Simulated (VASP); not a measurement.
VASP runs on RbCl (rock salt) share one base input (PBE GGA, plane waves, VASP's PBE PAW potentials (set 64)) and change the settings named in each case.

KPOINTS:
```
Automatic mesh
0
gamma
  6 6 6
```

INCAR:
```
SYSTEM = RbCl
PREC = Accurate
ENCUT = 400
EDIFF = 1E-6
NELM = 100
ALGO = Normal
LREAL = .FALSE.
LASPH = .TRUE.
ISMEAR = 0
SIGMA = 0.05
GGA = PE
LMAXMIX = 4
LWAVE = .FALSE.
LCHARG = .FALSE.
ISIF = 2
```

POSCAR:
```
RbCl
1
    0.0000000000     3.2900000000     3.2900000000
    3.2900000000     0.0000000000     3.2900000000
    3.2900000000     3.2900000000     0.0000000000
Rb Cl
1 1
Direct
  0.0000000000   0.0000000000   0.0000000000
  0.5000000000   0.5000000000   0.5000000000
```

POTCAR, in this order: Rb_sv Cl (PBE.64 set). Program: vasp_std.

| change | E(σ→0) (eV/atom) | pressure (GPa) | −TS (eV) |
|---|---|---|---|
| base run | -3.3325 | 0.88 | 0.0000 |
| ISMEAR = 1, SIGMA = 0.2 | -3.3313 | 0.81 | 0.0294 |
| ISMEAR = -1, SIGMA = 0.2 | -3.3325 | 0.88 | 0.0000 |
| ISMEAR = 1, SIGMA = 0.1 | -3.3325 | 0.87 | 0.0052 |
| ISMEAR = -1, SIGMA = 0.1 | -3.3325 | 0.88 | 0.0000 |
| ISMEAR = 2, SIGMA = 0.02 | -3.3325 | 0.88 | 0.0000 |
| ISMEAR = 1, SIGMA = 0.01 | -3.3325 | 0.88 | 0.0000 |
| ISMEAR = -5, SIGMA removed | -3.3325 | 0.88 | 0.0000 |
| ISMEAR = -4, SIGMA removed | -3.3325 | 0.88 | 0.0000 |

The compound is RbCl in the rock salt structure. The cell was not relaxed at this level.
